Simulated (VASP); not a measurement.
Set up this calculation in VASP 6.6.1, as the native input.

- Task: relaxation of cell and atoms
- Functional: PBE
- Potentials or basis: VASP PAW PBE potentials, release 64 (Ta_pv, Pb_d, O)
- Cutoff: 520 eV
- k mesh: 6 × 6 × 6
- Occupations: gaussian, width 0.15 eV
- Spin: no spin polarisation
- Further INCAR settings: PREC = Normal; LREAL = Auto; ALGO = Fast; EDIFF = 1e-05; ISYM = 0; IBRION = 2; EDIFFG = -0.03; NSW = 110; ISIF = 3

The structure of TaPbO4 lies in POSCAR:

```
TaPbO4
1.0
   -2.5948065600      2.6478899700      5.5969232000
    2.7449526000     -2.6479926500      5.6674934300
    2.5957174100      2.6489035000     -5.5969714300
Ta Pb O
2 2 8
Direct
    0.0212449700      0.0247185400      0.0434928300
    0.7304914800      0.2557922100      0.4846877900
    0.2490776600      0.7630292100      0.5161903300
    0.5020085900      0.4980117100      0.0121055100
    0.1300605300      0.7157003300      0.0300360300
    0.6835806800      0.0677624400      0.9395292600
    0.9102591200      0.8437148800      0.5746182500
    0.2615551500      0.3348032200      0.4148101000
    0.5928406100      0.5265189800      0.4277422600
    0.0752077100      0.1694944100      0.5512682400
    0.8482599200      0.3845234400      0.9118337200
    0.4960902000      0.9189050700      0.0940240900
```

The cell was built by a generator and needn't be a form met in nature.

These files were run (other wordings do the same):

INCAR

```
PREC     = Normal         # precision mode
ENCUT    = 520            # plane-wave cutoff, eV
EDIFF    = 1E-5           # SCF threshold, eV
ISMEAR   = 0              # smearing method
SIGMA    = 0.15           # smearing width, eV
LREAL    = Auto         
LASPH    = T              # aspherical terms in the spheres
NELM     = 80             # most SCF steps
ALGO     = Fast           # electronic algorithm
ISIF     = 3              # what is computed and relaxed
LWAVE    = F              # write WAVECAR
LCHARG   = F              # write CHGCAR
GGA      = PE             # functional
IBRION   = 2              # ionic algorithm
NSW      = 110            # ionic steps
EDIFFG   = -0.03          # ionic threshold
ISYM     = 0            
KPAR     = 4
```

KPOINTS

```
regular mesh
0
Gamma
  6 6 6
```

Potentials or basis: VASP PAW PBE potentials, release 64 (Ta_pv, Pb_d, O).

Run with:

```bash
$ cat potpaw_PBE.64/Ta_pv/POTCAR potpaw_PBE.64/Pb_d/POTCAR potpaw_PBE.64/O/POTCAR > POTCAR
$ mpirun -np 4 vasp_std > vasp.out
```

It gave:

```json
{"Relaxed volume": "13.67 Å³/atom", "Relaxed cell": "a = 6.854 Å, b = 6.871 Å, c = 6.820 Å, α = 134.11°, β = 133.54°, γ = 67.63°", "Space group after relaxing (to 0.05 Å)": "C2/c (No. 15)", "Energy gained by relaxing": "74.9 meV/atom", "Ionic steps": "39", "Pressure after relaxing": "0.0 GPa", "Largest force after relaxing": "0.029 eV/Å", "Band gap on the k mesh": "none (metal or under the smearing width)"}
```

It took 48 min on 4 MPI ranks on Intel(R) Xeon(R) 6975P-C (Granite Rapids), with other jobs on the host, peak memory 0.7 GiB a rank.
